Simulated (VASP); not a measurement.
All values below come from B3LYP hybrid, VASP's PBE PAW potentials (set 64) (plane waves; VASP).

VASP input:

**KPOINTS**
```
Automatic mesh
0
Gamma
3 3 3
0.5 0.5 0.5
```

INCAR:
```
! general
SYSTEM  =N2
PREC    =Accurate
ENCUT   =400
LREAL   =.FALSE.
LASPH   =.TRUE.
ISYM    =3

! electronic loop
EDIFF   =1E-6
NELM    =100
ALGO    =Normal

! smearing
ISMEAR  =0
SIGMA   =0.01

! functional
GGA     =B3
AGGAC   =0.81
AGGAX   =0.72
ALDAC   =0.19
LHFCALC =.TRUE.
AEXX    =0.2
HFRCUT  =-1
PRECFOCK=Fast

! ions
ISIF    =2

! output
LWAVE   =.FALSE.
LCHARG  =.FALSE.
```

### POSCAR
```
N2
1
    5.4821170000     0.0000000000     0.0000000000
    0.0000000000     5.4821170000     0.0000000000
    0.0000000000     0.0000000000     5.4821170000
N
8
Direct
  0.0574000000   0.0574000000   0.0574000000
  0.9426000000   0.9426000000   0.9426000000
  0.4426000000   0.9426000000   0.5574000000
  0.5574000000   0.0574000000   0.4426000000
  0.5574000000   0.4426000000   0.9426000000
  0.4426000000   0.5574000000   0.0574000000
  0.9426000000   0.5574000000   0.4426000000
  0.0574000000   0.4426000000   0.5574000000
```

POTCAR, in this order: N (PBE.64 set). Program: vasp_std.

Output

**OSZICAR**
```
       N       E                     dE             d eps       ncg     rms          rms(c)
DAV:   1     0.408879250939E+02    0.40888E+02   -0.16949E+04   200   0.112E+03
DAV:   2    -0.241340745613E+03   -0.28223E+03   -0.27717E+03   254   0.284E+02
DAV:   3    -0.262782648103E+03   -0.21442E+02   -0.21351E+02   220   0.894E+01
DAV:   4    -0.263178416063E+03   -0.39577E+00   -0.39566E+00   300   0.114E+01
DAV:   5    -0.846876992257E+02    0.17849E+03   -0.12018E+00   216   0.780E+00    0.168E+01
DAV:   6    -0.812090993088E+02    0.34786E+01   -0.53021E+00   233   0.139E+01    0.966E+00
DAV:   7    -0.806793263077E+02    0.52977E+00   -0.17149E+00   270   0.786E+00    0.571E+00
DAV:   8    -0.805958225980E+02    0.83504E-01   -0.22367E-01   269   0.295E+00    0.333E+00
DAV:   9    -0.805689047024E+02    0.26918E-01   -0.22062E-02   262   0.101E+00    0.192E+00
DAV:  10    -0.805593464119E+02    0.95583E-02   -0.37291E-03   260   0.447E-01    0.111E+00
DAV:  11    -0.805561585882E+02    0.31878E-02   -0.11308E-03   270   0.251E-01    0.643E-01
DAV:  12    -0.805551188940E+02    0.10397E-02   -0.37899E-04   268   0.147E-01    0.374E-01
DAV:  13    -0.805547827775E+02    0.33612E-03   -0.12626E-04   270   0.860E-02    0.218E-01
DAV:  14    -0.805546751385E+02    0.10764E-03   -0.42214E-05   268   0.501E-02    0.127E-01
DAV:  15    -0.805546412252E+02    0.33913E-04   -0.14237E-05   268   0.293E-02    0.742E-02
DAV:  16    -0.805546308145E+02    0.10411E-04   -0.47809E-06   226   0.172E-02    0.435E-02
DAV:  17    -0.805546277589E+02    0.30556E-05   -0.16480E-06   202   0.108E-02    0.257E-02
DAV:  18    -0.805546269438E+02    0.81507E-06   -0.75431E-07   202   0.702E-03
   1 F= -.80554627E+02 E0= -.80554627E+02  d E =-.620947E-21
```

**OUTCAR**
```
------------------------ aborting loop because EDIFF is reached ----------------------------------------
  FORCE on cell =-STRESS in cart. coord.  units (eV):
  Direction    XX          YY          ZZ          XY          YZ          ZX
  --------------------------------------------------------------------------------------
  Total       -0.0916255     -0.0916255     -0.0916255     -0.0000000      0.0000000      0.0000000
  in kB       -0.8910093     -0.8910093     -0.8910093     -0.0000000      0.0000000      0.0000000
  external PRESSURE =      -0.8910093 kB  Pullay stress =       0.0000000 kB
  volume of cell :      164.76
      direct lattice vectors                 reciprocal lattice vectors
     5.482117000  0.000000000  0.000000000     0.182411284  0.000000000  0.000000000
     0.000000000  5.482117000  0.000000000     0.000000000  0.182411284  0.000000000
     0.000000000  0.000000000  5.482117000     0.000000000  0.000000000  0.182411284
 POSITION                                       TOTAL-FORCE (eV/Angst)
 -----------------------------------------------------------------------------------
      0.31467      0.31467      0.31467         1.452569      1.452569      1.452569
      5.16744      5.16744      5.16744        -1.452569     -1.452569     -1.452569
      2.42638      5.16744      3.05573        -1.452569     -1.452569      1.452569
      3.05573      0.31467      2.42638         1.452569      1.452569     -1.452569
      3.05573      2.42638      5.16744         1.452569     -1.452569     -1.452569
      2.42638      3.05573      0.31467        -1.452569      1.452569      1.452569
      5.16744      3.05573      2.42638        -1.452569      1.452569     -1.452569
      0.31467      2.42638      3.05573         1.452569     -1.452569      1.452569
 -----------------------------------------------------------------------------------
    total drift:                               -0.000001     -0.000002     -0.000003
  FREE ENERGIE OF THE ION-ELECTRON SYSTEM (eV)
  ---------------------------------------------------
  free  energy   TOTEN  =       -80.5546269438 eV

  energy  without entropy=      -80.5546269438  energy(sigma->0) =      -80.55462694

  exchange ACFDT corr.  =         0.00000000  see jH, gK, PRB 81, 115126
```
(Selected blocks of OUTCAR.)

### OUTCAR
```
 val. band max:       -7.8285438982   @ k =   0.1667   0.1667   0.1667

 cond. band min:       2.2436986166   @ k =   0.1667   0.1667   0.1667


 Fermi energy:        -7.7634003133

 k-point     1 :       0.1667    0.1667    0.1667
  band No.  band energies     occupation
      1     -27.3392      2.00000
      2     -27.2827      2.00000
      3     -27.2826      2.00000
      4     -27.2826      2.00000
      5     -11.4129      2.00000
      6     -11.4129      2.00000
      7     -11.3957      2.00000
      8     -11.2390      2.00000
      9      -9.4722      2.00000
     10      -9.3094      2.00000
     11      -9.3093      2.00000
     12      -9.2188      2.00000
     13      -9.1150      2.00000
     14      -9.1150      2.00000
     15      -8.9045      2.00000
     16      -8.9045      2.00000
     17      -8.4408      2.00000
     18      -7.8550      2.00000
     19      -7.8550      2.00000
     20      -7.8285      2.00000
     21       2.2437      0.00000
     22       2.3209      0.00000
     23       2.3209      0.00000
     24       3.1606      0.00000
     25       3.2361      0.00000

 k-point     2 :       0.5000    0.1667    0.1667
  band No.  band energies     occupation
      1     -27.3102      2.00000
      2     -27.3102      2.00000
      3     -27.2818      2.00000
      4     -27.2818      2.00000
      5     -11.4049      2.00000
      6     -11.4049      2.00000
      7     -11.3304      2.00000
      8     -11.3304      2.00000
      9      -9.4671      2.00000
     10      -9.4671      2.00000
     11      -9.2408      2.00000
     12      -9.2408      2.00000
     13      -9.0781      2.00000
     14      -9.0781      2.00000
     15      -8.9629      2.00000
     16      -8.9629      2.00000
     17      -8.0745      2.00000
     18      -8.0745      2.00000
     19      -7.8407      2.00000
     20      -7.8407      2.00000
     21       2.5443      0.00000
     22       2.5444      0.00000
     23       2.9481      0.00000
...
```

At this cut-off the stress carries a Pulay error, which pulls relaxed volumes low.

The structure is a computed database's N2 entry with its cell scaled, which changes the N–N bonds too; how it stands against other phases isn't given here. Neither the cell nor the atoms were relaxed after the scaling, so large forces remain along the stiff N–N bonds. The shifted mesh leaves out Γ, so the band edges printed are only the extremes over its own points, and the true gap may be smaller. The run is one of a series of settings (AEXX = 0.2, AGGAC = 0.81, AGGAX = 0.72, ALDAC = 0.19, GGA = B3, HFRCUT = -1, ISYM = 3, LHFCALC = .TRUE., PRECFOCK = Fast, KPOINTS 3×3×3 Γ-centred mesh shifted by (0.5, 0.5, 0.5) against the base run), some of them coarse on purpose.
